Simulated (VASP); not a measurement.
```yaml
crystal:
  lattice:
    - [1.65851, -2.87262, 0.00000]
    - [1.65851, 2.87262, 0.00000]
    - [0.00000, 0.00000, 5.16218]
  atoms:
    - { symbol: Sc, position: [0.33333, 0.66667, 0.25000] }
    - { symbol: Sc, position: [0.66667, 0.33333, 0.75000] }
```

Computed with PBE GGA, VASP's PBE PAW potentials (set 64) (plane waves; VASP 6.6.1). Run with 400 eV cut-off, 14×14×8 Γ-centred mesh, tetrahedra with Blöchl corrections, potentials Sc_sv.

Task: Tabulate the total density of states (states/eV per cell) against energy (eV; zero at the valence-band maximum or, without a gap, the Fermi level).

Result: 
```
E (eV) | DOS (states/eV)
    -9.96 |  0.00
    -9.39 |  0.00
    -8.81 |  0.00
    -8.24 |  0.00
    -7.67 |  0.00
    -7.20 |  0.00
    -6.63 |  0.00
    -6.06 |  0.00
    -5.49 |  0.00
    -4.92 | # 0.10
    -4.34 | # 0.25
    -3.77 | ## 0.36
    -3.30 | ## 0.47
    -2.73 | ### 0.63
    -2.16 | #### 0.90
    -1.58 | ######## 1.71
    -1.01 | ########## 2.09
    -0.44 | ############## 2.86
     0.13 | ####################### 4.71
     0.70 | ######## 1.69
```
Within 2 eV below the Fermi level the largest weight inside VASP's projection spheres is Sc d.

The compound is Sc in the hcp structure. It was relaxed first.
